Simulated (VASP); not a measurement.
VASP runs on MoSi₂ (atoms displaced from the space group 139 structure) share one base input (PBE GGA, plane waves, VASP's PBE PAW potentials (set 64)) and change the settings named in each case.

File KPOINTS:
```
Automatic mesh
0
Gamma
7 7 9
0 0 0
```

### POSCAR
```
MoSi2
1
   -1.6050000000     1.6050000000     3.9250000000
    1.6050000000    -1.6050000000     3.9250000000
    1.6050000000     1.6050000000    -3.9250000000
Si Mo
2 1
Direct
  0.6516230000   0.6631540000  -0.0087410000
  0.3421930000   0.3151010000  -0.0234700000
  0.0061840000   0.0217440000   0.0322110000
```

**INCAR**
```
! general
SYSTEM   =  MoSi2
PREC     =  Accurate
ENCUT    =  300
LREAL    =  .FALSE.
LASPH    =  .TRUE.

! electronic loop
EDIFF    =  1E-6
NELM     =  100
ALGO     =  Normal
LMAXMIX  =  4

! smearing
ISMEAR   =  0
SIGMA    =  0.1

! functional
GGA      =  PE

! ions
ISIF     =  2

! output
LWAVE    =  .FALSE.
LCHARG   =  .FALSE.
```

POTCAR, in this order: Si Mo_sv (PBE.64 set). Program: vasp_std.

```csv
change,E(σ→0) (eV/atom),pressure (GPa),largest force (eV/Å),−TS (eV)
base run,-7.7040,3.68,1.466,-0.0005
GGA = PS,-8.3130,-1.06,1.419,-0.0005
"GGA_COMPAT = .FALSE., LNONCOLLINEAR = .TRUE., LSORBIT = .TRUE., MAGMOM = 0.0 0.0 0.0 0.0 0.0 0.0 0.0 0.0 0.0, program vasp_ncl",-7.7368,3.68,1.467,-0.0005
KPOINTS 4×4×6 Γ-centred mesh,-7.7033,3.78,1.506,-0.0003
```
 Energies of different potentials or functionals have different zeros.  At 300 eV the pressure can carry a Pulay error.

Left out are runs that ran out of time, are held back, or changed the cell or the kind of run, fixed moments of cells without a moment, rows past the twelfth, gaps on odd meshes, pressures of charged cells and columns that move by less than the noise.

The structure is a typed MoSi2 crystal. The cell was not relaxed at this level, its atoms were moved at random.
